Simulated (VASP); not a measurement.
# GeCH₃Cl: harmonic vibrations of a molecule

GeCH₃Cl, molecule in box, 6 atoms in the cell. PBE, harmonic vibrations; PAW potentials C, Ge_d, Cl, H (PBE set).

## Input

INCAR.step1:
```
SYSTEM = GeH3CCl
PREC = Accurate ; ENCUT = 400
EDIFF = 1E-8 ; ISMEAR = 0
SIGMA = 0.01 ; ISYM = 0
LREAL = .FALSE. ; LASPH = .TRUE.
NELM = 100 ; ALGO = Normal
LWAVE = .FALSE. ; LCHARG = .FALSE.
IBRION = 2 ; NSW = 60
ISIF = 2 ; EDIFFG = -0.002
POTIM = 0.5
```

INCAR.step2, as INCAR.step1 but for:
```
- IBRION = 2
- NSW = 60
- ISIF = 2
- EDIFFG = -0.002
- POTIM = 0.5
+ IBRION = 5
+ NFREE = 2
+ POTIM = 0.015
+ NSW = 1
```

KPOINTS:
```
k-points
0
Gamma
  1 1 1
```

POSCAR.step1:
```
GeH3CCl
1.0
   12.0000000000      0.0000000000      0.0000000000
    0.0000000000     13.0000000000      0.0000000000
    0.0000000000      0.0000000000     11.0000000000
C Ge Cl H
1 1 1 3
Direct
    0.4606291700      0.5591038500      0.4990272700
    0.6077458300      0.5291500000      0.5732909100
    0.5822458300      0.3623115400      0.5910363600
    0.4510041700      0.6409192300      0.4791636400
    0.3944208300      0.5344346200      0.5609272700
    0.4512875000      0.5146961500      0.4151454500
```

Commands (each step's output is kept before the next begins):
```
cat potpaw_PBE.64/C/POTCAR potpaw_PBE.64/Ge_d/POTCAR potpaw_PBE.64/Cl/POTCAR potpaw_PBE.64/H/POTCAR > POTCAR
cp INCAR.step1 INCAR
cp POSCAR.step1 POSCAR
mpirun -np 4 vasp_gam > vasp.out
cp CONTCAR POSCAR
cp INCAR.step2 INCAR
mpirun -np 4 vasp_gam > vasp.out
```

## Result

- Vibrations (cm⁻¹; a negative value is imaginary): 3062, 3042, 2959, 1385, 1382, 1169, 714, 550, 520, 359, 182, 53
- Zero-point energy (eV): 0.953
- Translations and rotations, which should read zero (cm⁻¹): -18, -10, -6, -1, 5, 22
- Vibrational entropy at 298 K (meV/K): 0.419
- Displaced cells: 36
- Ionic steps, all stages: 70
- Electronic steps, all stages: 1107

VASP 6.6.1 took 1751 s on 4 cores (Intel Xeon Platinum 8259CL @ 2.50GHz (Skylake/Cascade Lake)), a shared host.
